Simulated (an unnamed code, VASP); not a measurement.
## Cross-check of HC4 between VASP and the unnamed code

One calculation is typed for both programs; each brings its own data sets. How far apart do they land? Of the first pair: The structure shown is frame 53 of the unnamed code's trajectory.

Main program and level: unnamed code; plane waves, with VASP 6.6.1 beside it; RPBE with D3(BJ).

**1. The starting structure**

The cell holds 160 atoms: 128 C and 32 H. Cell: a = 10.089 Å, b = 10.089 Å, c = 20.873 Å, α = 90.0°, β = 90.0°, γ = 120.0°. It derives from C (diamond-structure). As first built, before any earlier steps moved the atoms or strained the cell (in the runner's words): diamond-structure C (a = 3.567 A), (111) slab of 8 atomic planes, 4 x 4 surface cells, H on the broken bonds of both faces; displaced by a Gaussian of 0.02 A. Vacuum lies along c.

**2. The unnamed code: dynamics, RPBE with D3(BJ)**

The unnamed code runs on its default PAW (the set named soft_2) files.

One frame of this run of dynamics is then solved in both programs, so the motion causes no difference.

File input.yaml:

```yaml
crystal:
  lattice:
    - [10.089, 0.0, 0.0]
    - [-5.0445, 8.73733, 0.0]
    - [0.0, 0.0, 20.87308]
  atoms:
    - { symbol: C, position: [0.33221, 0.91715, 0.36535] }
    - { symbol: C, position: [0.25004, 0.00018, 0.34115] }
    - { symbol: C, position: [0.16243, 0.82963, 0.46283] }
    - { symbol: C, position: [0.33217, 0.91389, 0.43971] }
    - { symbol: C, position: [0.25346, 0.00139, 0.56135] }
    - { symbol: C, position: [0.16704, 0.83509, 0.53714] }
    - { symbol: C, position: [0.33305, 0.91793, 0.66203] }
    - { symbol: C, position: [0.24664, 0.00011, 0.63518] }
    - { symbol: C, position: [0.33177, 0.66706, 0.36208] }
    - { symbol: C, position: [0.24489, 0.74804, 0.34014] }
    - { symbol: C, position: [0.16959, 0.58567, 0.46371] }
    - { symbol: C, position: [0.33906, 0.66824, 0.43842] }
    - { symbol: C, position: [0.24761, 0.74795, 0.56207] }
    - { symbol: C, position: [0.16515, 0.58356, 0.53648] }
    - { symbol: C, position: [0.33234, 0.6657, 0.6597] }
    - { symbol: C, position: [0.25461, 0.75192, 0.63635] }
    - { symbol: C, position: [0.5822, 0.91653, 0.36594] }
    - { symbol: C, position: [0.50298, 0.00051, 0.34061] }
    - { symbol: C, position: [0.41924, 0.83609, 0.46237] }
    - { symbol: C, position: [0.58397, 0.9153, 0.43857] }
    - { symbol: C, position: [0.5016, 0.00665, 0.56075] }
    - { symbol: C, position: [0.41784, 0.83609, 0.53772] }
    - { symbol: C, position: [0.58523, 0.91663, 0.66031] }
    - { symbol: C, position: [0.50241, 0.00051, 0.63503] }
    - { symbol: C, position: [0.3281, 0.41706, 0.36362] }
    - { symbol: C, position: [0.24989, 0.49873, 0.33768] }
    - { symbol: C, position: [0.1661, 0.33063, 0.46169] }
    - { symbol: C, position: [0.33543, 0.41674, 0.43862] }
    - { symbol: C, position: [0.25134, 0.50039, 0.56126] }
    - { symbol: C, position: [0.16589, 0.33685, 0.53754] }
[... 124 atom lines left out ...]
    - { symbol: H, position: [0.75237, 0.24687, 0.28638] }
    - { symbol: H, position: [0.83006, 0.16104, 0.71284] }
    - { symbol: H, position: [0.00387, 0.50325, 0.28716] }
    - { symbol: H, position: [0.08631, 0.41774, 0.71056] }
    - { symbol: H, position: [0.00789, 0.25371, 0.28929] }
    - { symbol: H, position: [0.08532, 0.16615, 0.71322] }
kpoints:
  mp_grid: { grid: [1, 1, 1] }
hamiltonian:
  xc: rpbe
  dispersion: d3bj
scf:
  occupations: { method: fermi_dirac, width: 0.05 }
output:
  forces: true
md:
  timestep: 0.5
  n_steps: 158
  ensemble: nvt_nose_hoover
  temperature: 900
  initial_velocities: maxwell_boltzmann
  seed: 2973
```

Started as:

```sh
$ dft run input.yaml --threads 4 --pin off --max-ram 8192MiB --backend cpu --events-out ev --progress --plain --runs-dir out
```

Numbers of over 12 decimals in the logs are rounded to 6 here.

What it wrote:

```text
Warning: md: disabling space-group detection — thermal motion breaks the input geometry's symmetry, so no spatial operation reduces the k-mesh or symmetrises the density; time reversal is kept, so that k and −k are solved as one point where they differ and the mesh holds both, and exact exchange and, on two spinor components, a DFT+U term hold to it where the run has them: on two components no moment then forms, and  [...]
Engine: dft, aarch64-unknown-linux-gnu
Pseudopotentials: kind: paw
Pseudopotential: C, paw, valence charge 4, recommended cutoff 420 eV (normal), C.paw
Pseudopotential: H, paw, valence charge 1, recommended cutoff 420 eV (normal), H.paw
Functional definition: RPBE
  parameter kappa = 0.804
  parameter beta = 0.066725
  exchange = rpbe_x(kappa = kappa, mu = beta*pi^2/3)
  correlation = pbe_c(beta = beta)
Crystal: 160 atoms, lattice volume = 1839.981 Å³
Basis set: ecut = 420 eV, 35925 PW (Γ), exchange–correlation on 144×144×288 points (8 copies of the dense FFT grid, shifted against one another)
Bands: 432, of which v1, the nominal top of the filled ones, is band 272 counted from 1 (271 counted from 0)
Symmetry: 1 space group operations
k-points: 1
Non-local potential: C, projectors of the file, l = 0: 2, l = 1: 2, l = 2: 1
Non-local potential: H, projectors of the file, l = 0: 2, l = 1: 1
PAW form: soft (Blöchl's): semilocal exchange-correlation on the pseudo side does not see the compensation charge
PAW frozen core: C, regenerated for the run's functional, and the local potential with it (the file was generated under x = pbe(κ = 0.804, μ = 0.219515), c = pbe(β = 0.066725))
PAW one-centre angular grid: C, 110 points (default); XC on 64 Gauss nodes
PAW one-centre angular grid: H, 110 points (default); XC on 64 Gauss nodes
Initial density: superposition of atomic densities (neutral atoms: chi_scale 0, normalization atom), corrected by the library's trained network
Initial wavefunctions: pseudopotential atomic-orbital guess
Functional: x = rpbe, c = pbe(β = 0.066725)
SCF iter   1: F=—  HF=-32847.011053 eV  |F-HF|=—  |Δ(HF+E_count)|=         —  Δρ=4.32e-3  dr2=1.09e0  ethr=1.77e-3  ⟨swp⟩=7.0  Hψ=2226  notcnv=0  defer=126
preconditioner: auto → Resta (q_TF=auto, 2.227 Å⁻¹)  ε∞=2.6  [insulator: Δε(μ)=3.052 eV  Ē_g=16.145 eV  σ=0.050 eV  W_gap=1.00  n_scr=350 (ndim 8)  ℏωp=20.2 eV  f_vac=0.486  D(μ)=0.00/eV (n_scr^D=0)  ε∞_Penn≈2.6  vacuum switching on, ρ_ref=1.9e-2 e/Å³]
SCF iter   2: F=—  HF=-32846.792481 eV  |F-HF|=—  |Δ(HF+E_count)|=   2.19e-1  Δρ=3.26e-3  dr2=1.34e-1  ethr=2.01e-4  ⟨swp⟩=3.0  Hψ=564  notcnv=0  defer=152
SCF iter   3: F=—  HF=-32846.784450 eV  |F-HF|=—  |Δ(HF+E_count)|=   8.03e-3  Δρ=1.29e-3  dr2=2.20e-2  ethr=2.45e-5  ⟨swp⟩=3.0  Hψ=473  notcnv=0  defer=152
SCF iter   4: F=—  HF=-32846.786647 eV  |F-HF|=—  |Δ(HF+E_count)|=   2.20e-3  Δρ=2.25e-4  dr2=6.89e-4  ethr=4.04e-6  ⟨swp⟩=3.0  Hψ=545  notcnv=0  defer=152
SCF iter   5: F=—  HF=-32846.786698 eV  |F-HF|=—  |Δ(HF+E_count)|=   5.16e-5  Δρ=8.73e-5  dr2=6.97e-5  ethr=1.27e-7  ⟨swp⟩=2.0  Hψ=552  notcnv=0  defer=152
SCF iter   6: F=—  HF=-32846.787457 eV  |F-HF|=—  |Δ(HF+E_count)|=   7.59e-4  Δρ=2.07e-5  dr2=6.73e-6  ethr=1.28e-8  ⟨swp⟩=2.0  Hψ=699  notcnv=0  defer=152
SCF iter   7: F=—  HF=-32846.787463 eV  |F-HF|=—  |Δ(HF+E_count)|=   5.85e-6  Δρ=4.63e-6  dr2=3.97e-7  ethr=1.24e-9  ⟨swp⟩=3.0  Hψ=553  notcnv=0  defer=152
SCF iter   8: F=-32846.787464 eV  HF=-32846.787464 eV  |F-HF|=1.09e-8  |Δ(HF+E_count)|=   3.47e-7  Δρ=1.46e-6  dr2=4.27e-8  ethr=1.84e-11  ⟨swp⟩=5.0  Hψ=1343  notcnv=0
SCF 1 converged in 8 iterations: F = -32846.787464 eV  dr2 = 4.27e-8
  greatest PAW one-centre occupation: 0.660 electrons in one spin orbital (limit 2), on the C atom at site 86 (counted from 0), in its partial waves of l = 0
md step     0: t =     0.00 fs  T =   900.0 K  F+E_penalty+E_count = -32846.78746360 eV  E_kin = 18.497106 eV  conserved = -32828.29035775 eV  (8 SCF iters)
Initial density: handed on by an earlier stage of this run
Initial wavefunctions: those handed on with the density
iter 1 solved again at ethr=2.18e-5 eV; its pass at ethr=3.10e-3 eV (dr2=1.18e-1 eV) is discarded
SCF iter   1: F=—  HF=-32846.650632 eV  |F-HF|=—  |Δ(HF+E_count)|=         —  Δρ=3.26e-3  dr2=1.15e-1  ethr=2.18e-5  ⟨swp⟩=7.0  Hψ=2309  notcnv=0
[...]
Σ components = -32838.170026   (vs F -32838.170026, Δ=0.00e0)
--- Forces (eV/Å), atoms counted from 1 ---
  atom   1  C      0.33473941     1.67546543    -0.52918666
  atom   2  C      2.76643691    -1.13402943     6.24812311
  atom   3  C      0.17759238     2.36661518    -1.81215674
  atom   4  C      0.54217484    -0.27772244     0.81904355
  atom   5  C     -2.74503875     1.17742954     1.64082085
  atom   6  C     -0.35520902    -0.42168753    -0.82436409
  atom   7  C      3.34929653    -1.58092338    -2.12186957
  atom   8  C     -1.10878084    -0.25561441    -0.42212257
  atom   9  C     -0.91545401    -1.61987968     2.70558245
  atom  10  C     -3.49632396     0.60228016    -0.17392834
  atom  11  C     -1.18814466     0.57448799    -0.27761200
  atom  12  C      0.16475821     3.30767595     1.86881943
  atom  13  C      1.87411729    -0.48667703     3.05883078
  atom  14  C      0.28964160     0.18383388     2.59458241
  atom  15  C      1.56169095     0.03509331    -3.33926095
  atom  16  C     -2.41080927    -0.39776185     0.56301365
  atom  17  C      1.50483788     0.49369911    -2.23785695
  atom  18  C     -1.41262111     2.51892478     1.36996337
  atom  19  C      0.19191895    -1.43618364     1.22817069
  atom  20  C     -1.28892205     1.85955027    -1.39195843
  atom  21  C      0.51931898     1.41737588    -1.43146945
  atom  22  C     -0.46861960    -1.79601621    -1.38948238
  atom  23  C     -0.79116426    -0.53079315     1.02055744
  atom  24  C     -1.00192943     0.89495811     2.25601566
[...]
atom 153  H      0.10965800    -0.25393424     0.01656361
  atom 154  H      0.11369265    -0.15740469     1.63977063
  atom 155  H     -0.42269716     0.42088093     0.18577086
  atom 156  H      0.36269906     0.16128074     4.27127773
  atom 157  H      0.25446438    -0.60916801    -0.77826227
  atom 158  H      0.16538603     0.48349823     2.35576210
  atom 159  H      0.69701148     0.14935811    -0.28610128
  atom 160  H      0.98866555    -0.66746336    -0.05453127
  max |Σ_I F_I| component: 7.12e-5 eV/Å
--- MD trajectory: 158 steps, t = 0.0 → 79.0 fs ---
  final state: T = 581.7 K   F+E_penalty+E_count = -32838.17002552 eV   E_kin = 11.954651 eV
  conserved energy: peak-to-peak 4.072e-2 eV (2.545e-4 eV/atom) over 79.0 fs
```

Run time: 23 min. Hardware: 4 threads of Arm Neoverse V2, shared host; peak memory 2.6 GiB.

Reading the cycles: dr2 is the Hartree energy of the density residual (eV), the measure of convergence; HF is the Harris–Foulkes estimate of the energy, which meets the free energy F at convergence.

**3. VASP: single point, RPBE with D3(BJ), pair 1**

The same cell, functional, mesh and smearing now go to VASP, with its own data sets.

Lines of VASP's logs that name or quote its potential files are left out.

File INCAR:

```
SYSTEM = HC4
PREC = Accurate
ENCUT = 520
EDIFF = 1E-06
NELM = 120
ISMEAR = -1
SIGMA = 0.05
LREAL = Auto
ALGO = Normal
GGA = RP
IVDW = 12
NBANDS = 384
LORBIT = 11
LWAVE = .FALSE.
LCHARG = .FALSE.
ISIF = 2
LASPH = .TRUE.
GGA_COMPAT = .FALSE.
EFERMI = MIDGAP
```

File POSCAR:

```
HC4
1.0
   10.0890000000      0.0000000000      0.0000000000
   -5.0445000000      8.7373300000      0.0000000000
    0.0000000000      0.0000000000     20.8730800000
C H
128 32
Direct
    0.3280626867      0.9174198525      0.3690734669
    0.2427263086      0.9990614982      0.3442472314
    0.1689872165      0.8326914515      0.4635204771
    0.3355594307      0.9236116754      0.4397290673
    0.2529212521      0.0070616538      0.5610384284
    0.1741529239      0.8454413419      0.5378123401
    0.3280804695      0.9098431672      0.6528552566
    0.2486041288      0.9963261088      0.6337732620
    0.3329014769      0.6637611261      0.3659019177
    0.2506204601      0.7476082510      0.3457419796
    0.1658724342      0.5817795597      0.4606507521
    0.3369267195      0.6728027899      0.4389864840
    0.2475743948      0.7483750757      0.5588969141
    0.1648695904      0.5811615219      0.5322166159
    0.3317192245      0.6717841721      0.6557968445
    0.2551582451      0.7447698553      0.6293656710
    0.5735836408      0.9100377346      0.3694998534
    0.4927044483      0.9935563839      0.3416457945
    0.4181540745      0.8445944013      0.4623562982
    0.5812472928      0.9139863093      0.4386798690
    0.5003638010      0.9972188300      0.5607222317
    0.4157543566      0.8314095954      0.5373284633
    0.5788901811      0.9160120998      0.6594714340
    0.4994578084      0.9997482068      0.6305538042
    0.3269860768      0.4175760787      0.3670421423
    0.2487748778      0.4959638700      0.3396959145
    0.1684576990      0.3329506840      0.4615514337
    0.3400511682      0.4264002848      0.4368449697
    0.2553423712      0.4984932468      0.5580776771
    0.1666458967      0.3333512641      0.5364948537
[... 124 atom lines left out ...]
    0.7550036515      0.2455212290      0.2902734048
    0.8185875241      0.1408324969      0.7157352916
    0.0036819534      0.5257899152      0.2881845899
    0.0905221312      0.4206319322      0.7157400824
    0.9963612985      0.2515986005      0.2836763908
    0.0741415782      0.1573821751      0.7165353652
```

File KPOINTS:

```
Automatic mesh
0
Gamma
1 1 1
0 0 0
```

Potentials, in the order of the species: C and H (PBE family, release 64).

Started as:

```sh
$ export OMP_NUM_THREADS=3
$ mpirun -np 1 vasp_gam
```

What it wrote:

```text
[banner, memory and clock lines left out]
running    1 mpi-ranks, on    1 nodes
[...]
Offloading initialized ...    1 GPUs detected
[...]
|                                                                             |
|               ----> ADVICE to this user running VASP <----                  |
|                                                                             |
|     You enforced a specific xc type in the INCAR file but a different       |
|     [... a line on the potential file left out ...]
|     I HOPE YOU KNOW WHAT YOU ARE DOING!                                     |
|                                                                             |

 LDA part: xc-table for (Slater+PW92), standard interpolation
 POSCAR, INCAR and KPOINTS ok, starting setup
[...]
entering main loop
       N       E                     dE             d eps       ncg     rms          rms(c)
DAV:   1     0.527179212224E+04    0.52718E+04   -0.28960E+05   784   0.134E+03
DAV:   2    -0.638435277995E+03   -0.59102E+04   -0.56030E+04  1080   0.332E+02
DAV:   3    -0.124528260688E+04   -0.60685E+03   -0.59998E+03   976   0.110E+02
DAV:   4    -0.126527836942E+04   -0.19996E+02   -0.19921E+02  1032   0.219E+01
[...]
DAV:  22    -0.120929302241E+04   -0.12112E-04   -0.76983E-07   632   0.104E-03    0.363E-04
DAV:  23    -0.120929302365E+04   -0.12425E-05   -0.10770E-07   672   0.469E-04    0.192E-04
DAV:  24    -0.120929302409E+04   -0.43778E-06   -0.31859E-08   632   0.339E-04
   1 F= -.12797814E+04 E0= -.12797814E+04  d E =-.255905E-10
```

OUTCAR, selected parts (step 3):

```text
  FREE ENERGIE OF THE ION-ELECTRON SYSTEM (eV)
  ---------------------------------------------------
  free  energy   TOTEN  =     -1279.7813916205 eV

  energy  without entropy=    -1279.7813916205  energy(sigma->0) =    -1279.78139162
```

**4. Comparison**

Known differences besides the potentials themselves: the cutoff is 420 eV in the unnamed code and 520 eV in VASP (PREC = Accurate, projectors in real space); the unnamed code makes its cores anew for this functional, VASP keeps those of its PBE data sets. Total energies have different zeros and are not compared.

Forces on 8 of the 160 atoms, those with the largest forces and the largest differences (eV/Å; atoms numbered as in POSCAR):

| atom | unnamed code x, y, z | VASP x, y, z |
| --- | --- | --- |
| C6 | -0.884, -4.388, -1.617 | -0.894, -4.394, -1.617 |
| C16 | -4.899, 0.937, 1.026 | -4.929, 0.939, 1.029 |
| C17 | 1.762, 2.087, -4.080 | 1.770, 2.118, -4.095 |
| C20 | -0.200, 2.966, 1.497 | -0.196, 2.980, 1.529 |
| C45 | -1.671, -2.123, -3.814 | -1.682, -2.122, -3.829 |
| C78 | 4.700, 1.746, -2.765 | 4.728, 1.762, -2.769 |
| C108 | -0.845, 0.902, -5.189 | -0.830, 0.909, -5.192 |
| C117 | -2.244, 0.264, -4.017 | -2.247, 0.271, -4.032 |

The forces differ by 11 meV/Å r.m.s., which is 0.8 % of the r.m.s. force of 1.376 eV/Å (both taken over all components). Where the cell holds vacuum, a pressure given here is an average over it and none of the material.

**5. The unnamed code: dynamics, RPBE with D3(BJ)**

One frame of this run of dynamics is then solved in both programs, so the motion causes no difference.

The structure compared here is frame 106 of the unnamed code's trajectory.

This is the run of step 2 again, met here at its other cell.

**6. VASP: single point, RPBE with D3(BJ), pair 2**

The same cell, functional, mesh and smearing now go to VASP, with its own data sets.

INCAR is that of step 3.

File POSCAR:

```
HC4
1.0
   10.0890000000      0.0000000000      0.0000000000
   -5.0445000000      8.7373300000      0.0000000000
    0.0000000000      0.0000000000     20.8730800000
C H
128 32
Direct
    0.3383325287      0.9176602005      0.3668313445
    0.2584760705      0.0081603877      0.3444005389
    0.1642006891      0.8267857572      0.4626293772
    0.3304729586      0.9086414271      0.4362988117
    0.2543290535      0.9924919855      0.5610911279
    0.1715367097      0.8333896053      0.5389238196
    0.3350227926      0.9208533957      0.6618716548
    0.2492829210      0.9958797482      0.6352392651
    0.3337301138      0.6726540030      0.3636693770
    0.2516838246      0.7531248104      0.3370705234
    0.1654196689      0.5821229140      0.4660740054
    0.3293889187      0.6597095451      0.4384067900
    0.2525336923      0.7534567196      0.5639081535
    0.1664997607      0.5864835138      0.5384207793
    0.3309938947      0.6628798500      0.6566352450
    0.2625747710      0.7546470146      0.6380658724
    0.5867564782      0.9205443768      0.3639232926
    0.5093683259      0.0097169273      0.3396863328
    0.4164497444      0.8325426646      0.4619921928
    0.5790381008      0.9067529783      0.4368449697
    0.4982212414      0.9980085449      0.5616947762
    0.4183079074      0.8348316934      0.5392783432
    0.5883879968      0.9150850431      0.6572436842
    0.5014644200      0.9972989460      0.6343721195
    0.3275909885      0.4132154789      0.3659162903
    0.2431949616      0.5001871281      0.3462546016
    0.1561042098      0.3278690401      0.4650631340
    0.3315978069      0.4095530328      0.4369264143
    0.2487847010      0.4926333331      0.5631511976
    0.1721985881      0.3390051652      0.5362265655
[... 124 atom lines left out ...]
    0.7353809808      0.2496300357      0.2825074210
    0.8132265320      0.1391500607      0.7049414844
    0.9958908339      0.5163133360      0.2881079362
    0.0723220019      0.4149780310      0.7160898152
    0.9968714131      0.2444911661      0.2901680059
    0.0900100023      0.1636655592      0.7073033783
```

KPOINTS is that of step 3.

What it wrote:

```text
[banner, memory and clock lines left out]
running    1 mpi-ranks, on    1 nodes
[...]
Offloading initialized ...    1 GPUs detected
[...]
[... a notice as in an earlier step ...]

 LDA part: xc-table for (Slater+PW92), standard interpolation
 POSCAR, INCAR and KPOINTS ok, starting setup
[...]
entering main loop
       N       E                     dE             d eps       ncg     rms          rms(c)
DAV:   1     0.529973210025E+04    0.52997E+04   -0.28966E+05   784   0.134E+03
DAV:   2    -0.633758535425E+03   -0.59335E+04   -0.56171E+04  1088   0.332E+02
DAV:   3    -0.124404649487E+04   -0.61029E+03   -0.60344E+03   984   0.110E+02
DAV:   4    -0.126402310534E+04   -0.19977E+02   -0.19903E+02  1032   0.220E+01
[...]
DAV:  22    -0.120719513121E+04   -0.12739E-04   -0.72361E-07   616   0.105E-03    0.344E-04
DAV:  23    -0.120719513224E+04   -0.10318E-05   -0.99661E-08   672   0.491E-04    0.191E-04
DAV:  24    -0.120719513271E+04   -0.47422E-06   -0.50169E-08   624   0.335E-04
   1 F= -.12780419E+04 E0= -.12780419E+04  d E =-.166634E-10
```

Parts of OUTCAR (step 6):

```text
  FREE ENERGIE OF THE ION-ELECTRON SYSTEM (eV)
  ---------------------------------------------------
  free  energy   TOTEN  =     -1278.0418753988 eV

  energy  without entropy=    -1278.0418753988  energy(sigma->0) =    -1278.04187540
```

[end of part 1 of 2]

[Lines on the potential files, build, host, timing and source positions are cut from VASP's logs without a mark.]

[Logs are printed without paths, hosts, clocks, repeated set-up lines and the standing remarks that a program may print on its own settings, such as how far it seeks lower states.]

[Hosts, paths, dates, database ids (printed as entryN), source tags and the programs' standing remarks are cut or masked in the printed files.]

[VASP runs that did not converge can be left out without a line of their own.]
